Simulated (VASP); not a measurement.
# Al2W in VASP: a series of runs, part 2 of 2

VASP 6.6.1. The steps go on from the part before.

## 3. Single point, PBE

INCAR reads:

```
SYSTEM = Al2W
ALGO = Normal
EDIFF = 1E-6
ENCUT = 520
GGA = PE
ISIF = 2
ISMEAR = -1
LASPH = .TRUE.
LCHARG = .FALSE.
LREAL = .FALSE.
LWAVE = .FALSE.
NBANDS = 40
NELM = 100
PREC = Accurate
SIGMA = 0.05
```

KPOINTS reads:

```
k-points
0
G
  3 2 1
  0 0 0
```

POSCAR reads:

```
Al2W
1.0
    5.0000310000      0.0000000000      0.0000000000
    0.1815450000      6.8699960000      0.0000000000
    0.0000000000      0.0000000000     15.0471750000
W Al
3 6
Direct
    0.0394212891      0.1610583179      0.2410811332
    0.3161939433      0.8766558234      0.1051613343
    0.5303688142      0.4916604027      0.2386929773
    0.0877973787      0.1745704073      0.0714001798
    0.7627095116      0.8655473744      0.0085727720
    0.5833651140      0.5322886651      0.0789217910
    0.5417336949      0.1687610881      0.1533253252
    0.7665584844      0.8126680132      0.2085184761
    0.0759863956      0.5083349394      0.1696449334
```

Potentials or basis: VASP PAW PBE potentials, release 64 (W_sv, Al).

Command:

```sh
cat potpaw_PBE.64/W_sv/POTCAR potpaw_PBE.64/Al/POTCAR > POTCAR
mpirun -np 1 vasp_std > vasp.out
```

OUTCAR:

```text
SYSTEM = Al2W
   EDIFF = 1E-6
   ENCUT = 520
   GGA = PE
   ISIF = 2
   ISMEAR = -1
   LASPH = .TRUE.
   LREAL = .FALSE.
   NELM = 100
   PREC = Accurate

 ion  position               nearest neighbor table
   1  0.039  0.161  0.241-   4 2.57   9 2.63   7 2.82   8 2.83   7 2.84   2 3.13   3 3.37   3 3.39

   2  0.316  0.877  0.105-   4 2.37   7 2.44   5 2.66   6 2.72   8 2.76   9 2.99   1 3.13   5 3.13
                             8 3.20   3 3.47
   3  0.530  0.492  0.239-   6 2.44   9 2.50   7 2.56   8 2.57   9 2.92   1 3.37   1 3.39   2 3.47

   4  0.088  0.175  0.071-   2 2.37   1 2.57   7 2.58   9 2.73   5 2.87   7 3.00
   5  0.763  0.866  0.009-   2 2.66   6 2.70   4 2.87   8 3.03   2 3.13   7 3.19
   6  0.583  0.532  0.079-   3 2.44   5 2.70   2 2.72   7 2.75   9 2.82   9 2.89   8 2.91
   7  0.542  0.169  0.153-   2 2.44   3 2.56   4 2.58   6 2.75   8 2.79   1 2.82   1 2.84   4 3.00
                             5 3.19   9 3.26
   8  0.767  0.813  0.209-   3 2.57   9 2.63   2 2.76   7 2.79   1 2.83   6 2.91   5 3.03   2 3.20

   9  0.076  0.508  0.170-   3 2.50   1 2.63   8 2.63   4 2.73   6 2.82   6 2.89   3 2.92   2 2.99
                             7 3.26

  LATTYP: Found a simple monoclinic cell.
 ALAT       =     5.0000310000
 B/A-ratio  =     3.0094163416
 C/A-ratio  =     1.3744703414
 COS(beta)  =    -0.0264165576

  Lattice vectors:

 A1 = (   5.0000310000,   0.0000000000,   0.0000000000)
 A2 = (   0.0000000000,   0.0000000000,  15.0471750000)
 A3 = (  -0.1815450000,  -6.8699960000,   0.0000000000)

Analysis of symmetry for initial positions (statically):
=====================================================================
 Subroutine PRICEL returns:
 Original cell was already a primitive cell.

 Routine SETGRP: Setting up the symmetry group for a
 simple monoclinic supercell.

 Subroutine GETGRP returns: Found  1 space group operations
 (whereof  1 operations were pure point group operations)
 out of a pool of  4 trial point group operations.
[... 133 lines left out ...]
   GGA     = PE    functional components
   LHFCALC =     F    Hartree Fock is set to
   AEXX    =    0.0000 exact exchange contribution
   IVDW    =     0    specifies the selected vdW correction
   LEPSILON=     F    determine dielectric tensor
   LRPA    =     F    only Hartree local field effects (RPA)
 non-spin polarized calculation
  energy-cutoff  :      520.00
  volume of cell :      516.87
 maximum number of plane-waves:     13940
 NGX is ok and might be reduce to    40
   NGX = 19   NGY = 25   NGZ = 55

 number of electron      60.0000002 magnetization

 Free energy of the ion-electron system (eV)
  ---------------------------------------------------
  ext. energy  EPLUGINS =         0.00000000
  ---------------------------------------------------
  free energy    TOTEN  =       -49.28280134 eV

  energy without entropy =      -49.18935409  energy(sigma->0) =      -49.23607771

 E-fermi :  -0.4089     XC(G=0):  -4.6283

 val. band max:       -0.4177775493   @ k =   0.0000   0.0000   0.0000
 cond. band min:      -0.4017479645   @ k =   0.0000   0.5000   0.0000
 fundamental gap:      0.0160295849
 Fermi energy:        -0.4089141974

 k-point     1 :       0.0000    0.0000    0.0000
  band No.  band energies     occupation
      1     -74.3357      2.00000
      2     -74.0418      2.00000
      3     -73.9761      2.00000
      4     -38.6219      2.00000
      5     -38.5231      2.00000
      6     -38.4168      2.00000
[... 161 lines left out ...]
     39       1.5942      0.00000
     40       2.4668      0.00000

------------------------ aborting loop because EDIFF is reached ----------------------------------------

  FORCE on cell =-STRESS in cart. coord.  units (eV):
  Direction    XX          YY          ZZ          XY          YZ          ZX
  --------------------------------------------------------------------------------------
  -------------------------------------------------------------------------------------
  Total       -8.6734574     -2.6743145     -2.2509154      0.4397534     -0.5658932      2.9179741
  in kB      -26.8855348     -8.2897020     -6.9772711      1.3631248     -1.7541265      9.0449851
  external PRESSURE =     -14.0508359 kB  Pullay stress =       0.0000000 kB

 VOLUME and BASIS-vectors are now :
 -----------------------------------------------------------------------------
  energy-cutoff  :      520.00
  volume of cell :      516.87
      direct lattice vectors                 reciprocal lattice vectors
     5.000031000  0.000000000  0.000000000     0.199998760 -0.005285123  0.000000000
     0.181545000  6.869996000  0.000000000     0.000000000  0.145560492  0.000000000
     0.000000000  0.000000000 15.047175000     0.000000000  0.000000000  0.066457657

 POSITION                                       TOTAL-FORCE (eV/Angst)
 -----------------------------------------------------------------------------------
      0.22635      1.10647      3.62759        -0.055312      0.328816     -1.645423
      1.74013      6.02262      1.58238        -1.154539     -3.015346      0.755075
      2.74112      3.37770      3.59166         1.261197     -1.160342      0.973085
      0.47068      1.19930      1.07437        -1.748037      1.473736     -0.816443
      3.97071      5.94631      0.12900         0.565335      0.326354      1.095949
      3.01348      3.65682      1.18755         0.304631      0.192072     -0.854320
      2.73932      1.15939      2.30711         1.679805      0.379756      1.027831
      3.98035      5.58303      3.13761         0.276777      1.172896     -0.324291
      0.47222      3.49226      2.55268        -1.129859      0.302059     -0.211463
 -----------------------------------------------------------------------------------
    total drift:                                0.000278      0.000267      0.000235

  FREE ENERGIE OF THE ION-ELECTRON SYSTEM (eV)
  ---------------------------------------------------
  free  energy   TOTEN  =       -49.2828013430 eV

  energy  without entropy=      -49.1893540855  energy(sigma->0) =      -49.23607771
```

OSZICAR:

```text
N       E                     dE             d eps       ncg     rms          rms(c)
DAV:   1     0.363681766584E+03    0.36368E+03   -0.30458E+04   392   0.117E+03
DAV:   2    -0.308359944321E+02   -0.39452E+03   -0.38288E+03   408   0.272E+02
DAV:   3    -0.552376548792E+02   -0.24402E+02   -0.23348E+02   432   0.604E+01
[... 16 lines left out ...]
DAV:  20    -0.492826607826E+02   -0.37484E-03   -0.22216E-05   320   0.203E-02    0.510E-03
DAV:  21    -0.492827744724E+02   -0.11369E-03   -0.10441E-05   320   0.128E-02    0.260E-03
DAV:  22    -0.492827968881E+02   -0.22416E-04   -0.25363E-06   312   0.652E-03    0.102E-03
DAV:  23    -0.492828006405E+02   -0.37524E-05   -0.53624E-07   272   0.278E-03    0.327E-04
DAV:  24    -0.492828013430E+02   -0.70248E-06   -0.15941E-07   240   0.127E-03
   1 F= -.49282801E+02 E0= -.49236078E+02  d E =-.934473E-01
```

stdout:

```text
POSCAR found type information on POSCAR W Al
 POSCAR found :  2 types and       9 ions
 scaLAPACK will be used
 LDA part: xc-table for (Slater+PW92), standard interpolation
 POSCAR, INCAR and KPOINTS ok, starting setup
 FFT: planning ... GRIDC
 FFT: planning ... GRID_SOFT
 FFT: planning ... GRID
 WAVECAR not read
 entering main loop
```

Wall time 2.8 min (1 thread of AMD EPYC 9R14 (Zen 4), shared host); peak memory 0.5 GiB.

Results:

| Quantity | Value |
| --- | --- |
| Free energy | -49.2828 eV |
| Largest force | 3.316 eV/Å |
| Band gap on the k mesh | none (metal or under the smearing width) |

Forces on the atoms (eV/Å):
```
W   -0.055  0.329 -1.645
W   -1.155 -3.015  0.755
W    1.261 -1.160  0.973
Al  -1.748  1.474 -0.816
Al   0.565  0.326  1.096
Al   0.305  0.192 -0.854
Al   1.680  0.380  1.028
Al   0.277  1.173 -0.324
Al  -1.130  0.302 -0.211
```

Caveat: the k mesh is coarse (spacing up to 0.46 Å⁻¹), so the values aren't converged. Spin-orbit coupling is left out, which matters for the levels of W.

## 4. Single point, PBE

INCAR reads:

```
PREC = Accurate
ENCUT = 520
EDIFF = 1E-7
ISMEAR = -1
SIGMA = 0.05
LREAL = F
LASPH = T
NELM = 100
ALGO = Fast
ISIF = 2
LWAVE = F
LCHARG = F
GGA = PE
NBANDS = 40
```

KPOINTS reads:

```
Automatic mesh
0
Gamma
  3 2 1
```

POSCAR reads:

```
Al2W
1.0
    5.0000310000      0.0000000000      0.0000000000
    0.1815450000      6.8699960000      0.0000000000
    0.0000000000      0.0000000000     15.0471750000
W Al
3 6
Direct
    0.0348607012      0.1590757840      0.2415095192
    0.3112051896      0.8719568396      0.1053354533
    0.5371559221      0.4892050883      0.2367184538
    0.0796416130      0.1882258738      0.0665446504
    0.7692335568      0.8750798399      0.0158821174
    0.5893465926      0.5312444141      0.0817391304
    0.5624602934      0.1876675037      0.1576462692
    0.7602021860      0.8412322220      0.2085158178
    0.0760872494      0.5009743819      0.1694042902
```

Command:

```sh
cat potpaw_PBE.64/W_sv/POTCAR potpaw_PBE.64/Al/POTCAR > POTCAR
mpirun -np 1 vasp_std > vasp.out
```

Run time: 2.7 min. Hardware: 1 thread of AMD EPYC 9R14 (Zen 4), shared host; peak memory 0.52 GiB.

Results (log left out):

```
Free energy            : -49.6313 eV
Largest force          : 2.891 eV/Å
Band gap on the k mesh : none (metal or under the smearing width)
```

Forces on the atoms (eV/Å):
```
W    0.543  0.474 -1.710
W   -0.991 -0.922  1.135
W    1.349  0.692  2.462
Al  -0.692  0.305 -0.247
Al   0.495  0.186  0.870
Al   0.368  0.736 -1.871
Al   0.008 -2.041 -0.336
Al   0.093 -0.428 -0.214
Al  -1.174  1.000 -0.089
```

Levels at points of the mesh, in eV from the Fermi level:
| k point | band 26 | band 27 | band 28 | band 29 | band 30 | band 31 | band 32 | band 33 | band 34 | band 35 |
| --- | --- | --- | --- | --- | --- | --- | --- | --- | --- | --- |
| (0.00, 0.00, 0.00) | -0.98 | -0.84 | -0.55 | -0.32 | -0.08 | -0.02 | 0.40 | 0.74 | 0.77 | 1.10 |
| (0.00, 0.50, 0.00) | -1.21 | -1.02 | -0.46 | -0.12 | -0.04 | 0.34 | 0.54 | 0.86 | 1.04 | 1.24 |

Caveat: the k mesh is coarse (spacing up to 0.46 Å⁻¹), so the values aren't converged. The run has no spin-orbit coupling, so splittings on W are missing.

## 5. Molecular dynamics, PBE

INCAR reads:

```
SYSTEM = Al2W
PREC = Accurate
ENCUT = 520
EDIFF = 1E-5
ISMEAR = -1
SIGMA = 0.05
LREAL = .FALSE.
LASPH = .TRUE.
NELM = 100
ALGO = Fast
ISIF = 2
LWAVE = .FALSE.
LCHARG = .TRUE.
GGA = PE
NBANDS = 40
IBRION = 0
NSW = 30
POTIM = 1.0
TEBEG = 900.0
TEEND = 900.0
ISYM = 0
NELMIN = 4
RANDOM_SEED = 235840 0 0
MDALGO = 2
SMASS = 0
```

KPOINTS reads:

```
Automatic mesh
0
G
  3 2 1
  0 0 0
```

POSCAR reads:

```
Al2W
1.0
    5.0000310000      0.0000000000      0.0000000000
    0.1815450000      6.8699960000      0.0000000000
    0.0000000000      0.0000000000     15.0471750000
W Al
3 6
Direct
    0.0483530000      0.1658350000      0.2386140000
    0.3220230000      0.8778090000      0.1054390000
    0.5201700000      0.4932800000      0.2432310000
    0.0639960000      0.1718010000      0.0745360000
    0.7617060000      0.8524860000      0.0018440000
    0.5768670000      0.5348550000      0.0695030000
    0.5440410000      0.1476050000      0.1536720000
    0.7815470000      0.7821430000      0.2064970000
    0.0589110000      0.5218420000      0.1683300000
```

Command:

```sh
cat potpaw_PBE.64/W_sv/POTCAR potpaw_PBE.64/Al/POTCAR > POTCAR
mpirun -np 1 vasp_std > vasp.out
```

Wall time 14 min (1 thread of AMD EPYC 9R14 (Zen 4), shared host); peak memory 0.68 GiB.

The path:
| step | potential energy change (eV) | largest force (eV/Å) | pressure (GPa) | volume (Å³) | temperature (K) |
| --- | --- | --- | --- | --- | --- |
| 1 | 0.0000 | 4.6781 | -1.38 | 516.87 | 907 |
| 2 | -0.0339 | 4.6653 | -1.41 | 516.87 | 933 |
| 3 | -0.0805 | 4.6236 | -1.44 | 516.87 | 976 |
| 4 | -0.1382 | 4.5601 | -1.48 | 516.87 | 1029 |
| 5 | -0.2050 | 4.4784 | -1.52 | 516.87 | 1086 |
| 6 | -0.2790 | 4.3739 | -1.57 | 516.87 | 1144 |
| 7 | -0.3580 | 4.2589 | -1.62 | 516.87 | 1198 |
| 8 | -0.4397 | 4.1273 | -1.68 | 516.87 | 1244 |
| 9 | -0.5219 | 3.9921 | -1.74 | 516.87 | 1277 |
| 10 | -0.6026 | 3.8514 | -1.79 | 516.87 | 1295 |
| 11 | -0.6801 | 3.7109 | -1.85 | 516.87 | 1295 |
| 12 | -0.7530 | 3.5721 | -1.90 | 516.87 | 1278 |
| 13 | -0.8203 | 3.4397 | -1.94 | 516.87 | 1243 |
| 14 | -0.8814 | 3.3129 | -1.98 | 516.87 | 1195 |
| 15 | -0.9360 | 3.1949 | -2.02 | 516.87 | 1135 |
| 16 | -0.9843 | 3.0860 | -2.05 | 516.87 | 1069 |
| 17 | -1.0264 | 2.9865 | -2.07 | 516.87 | 998 |
| 18 | -1.0628 | 2.8960 | -2.09 | 516.87 | 928 |
| 19 | -1.0940 | 2.8159 | -2.10 | 516.87 | 859 |
| 20 | -1.1207 | 2.7432 | -2.12 | 516.87 | 794 |
| 21 | -1.1435 | 2.6794 | -2.12 | 516.87 | 734 |
| 22 | -1.1628 | 2.6225 | -2.13 | 516.87 | 681 |
| 23 | -1.1793 | 2.5721 | -2.13 | 516.87 | 633 |
| 24 | -1.1936 | 2.5281 | -2.13 | 516.87 | 592 |
| 25 | -1.2059 | 2.4889 | -2.13 | 516.87 | 558 |
| 26 | -1.2168 | 2.4551 | -2.12 | 516.87 | 530 |
| 27 | -1.2267 | 2.4248 | -2.12 | 516.87 | 508 |
| 28 | -1.2358 | 2.3991 | -2.11 | 516.87 | 491 |
| 29 | -1.2444 | 2.4128 | -2.11 | 516.87 | 480 |
| 30 | -1.2528 | 2.4285 | -2.10 | 516.87 | 476 |

Caveat: the k mesh is coarse (spacing up to 0.46 Å⁻¹), so the values aren't converged. The run has no spin-orbit coupling, so splittings on W are missing.
